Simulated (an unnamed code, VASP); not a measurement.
**LiCa in VASP and in the unnamed code**

```
Li Ca
1.0
     0.00000    2.73594    2.73594
     2.73594    0.00000    2.73594
     2.73594    2.73594    0.00000
Li Ca
1 1
Direct
  0.00000 0.00000 0.00000
  0.50000 0.50000 0.50000
```

Alike in both runs: task relaxation of cell and atoms; functional PBE; k mesh 6 × 6 × 6; occupations gaussian, width 0.1 eV; no spin polarisation.

|  | VASP | unnamed code |
| --- | --- | --- |
| version | VASP 6.6.1 | unnamed code |
| potentials or method | VASP PAW PBE potentials, release 64 (Li_sv, Ca_sv) | scalar-relativistic, plane waves, PAW |
| plane-wave cutoff (eV) | 600 | 420 |
| valence electrons in the cell | 13 | 13 |

```csv
,VASP,unnamed code,unnamed code less VASP
"gap on the k mesh at the Fermi level, each at its own relaxed structure (eV)",none,none,-
relaxed volume (Å³/atom),32.29,33.30,+1.008
relaxed cell length with the largest relative difference (Å),4.504,4.550,+0.0464
energy change over the relaxation (meV/atom),-467,-479,-11.8
```

A gap of «none» marks a metal or a gap that the smearing closes.

Caveats: the cutoff is under 1.25 times the usual one of these potentials, so pressure, stress and relaxed cells hold a basis-set (Pulay) error (VASP); the volume moved by over 15 % (VASP).

How long it took:

- unnamed code: 6.5 s of wall time on 1 thread of an Arm Neoverse V1, started by `dft run input.yaml --threads 1 --pin off --max-ram 2560MiB --backend cpu --events-out ev --progress --plain --runs-dir out`.

Each time is that of a single run on a shared host, so it is rough. The unnamed code's time covers its whole relaxation, of 8 steps. The unnamed code was a development build. These times show the scale of the cost.
